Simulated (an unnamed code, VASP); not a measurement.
**Two plane-wave programs on YbTl2BrO4**

```xyz
8
Lattice="3.8307 0.0000 0.0000 0.0000 3.8307 0.0000 0.0000 0.0000 9.0868" Properties=species:S:1:pos:R:3 pbc="T T T"
Br    0.0000    0.0000    4.5434
Tl    1.9154    1.9154    6.6270
Tl    1.9154    1.9154    2.4598
O     1.9154    0.0000    7.7329
O     0.0000    1.9154    7.7329
O     1.9154    0.0000    1.3539
O     0.0000    1.9154    1.3539
Yb    0.0000    0.0000    0.0000
```

The cell was built by a generator and needn't be a form met in nature.

Alike in both runs: task single point; functional r2SCAN; k mesh 5 × 5 × 2; no spin polarisation.

|  | VASP | unnamed code |
| --- | --- | --- |
| version | VASP 6.6.1 | unnamed code |
| potentials or method | VASP PAW PBE potentials, release 64 (Br, Tl_d, O, Yb) | PAW plane waves |
| plane-wave cutoff (eV) | 520 | 500 |
| occupations | fermi-dirac, width 0.1 eV | fermi-dirac |
| valence electrons in the cell | 81 | 81 |

|  | VASP | unnamed code | unnamed code less VASP |
| --- | --- | --- | --- |
| gap on the k mesh at the Fermi level (eV) | none | none | - |
| pressure (GPa) | 0.5 | 0.4 | -0.08 |
| largest component of the traceless stress (GPa) | 5.02 | 4.87 | -0.152 |
| rms of the force components (eV/Å) | 0.155 | 0.185 | +0.0301 |

Atom by atom the forces differ by 0.030 eV/Å (rms over components). A gap of «none» marks a metal or a gap that the smearing closes.

Caveats: the PAW data sets were made with another functional, which shifts forces and pressure a little (VASP); an odd number of electrons without spin polarisation forces a metal; a magnetic or distorted state may lie lower; without U or exact exchange the f levels are misplaced, which can close gaps and shift moments and volumes. Spin polarisation is off, so any magnetic state and its effect on volume and gap are missing. With open d or f shells a metallic result of r2SCAN can be an artefact of self-interaction; +U or a hybrid may open a gap.
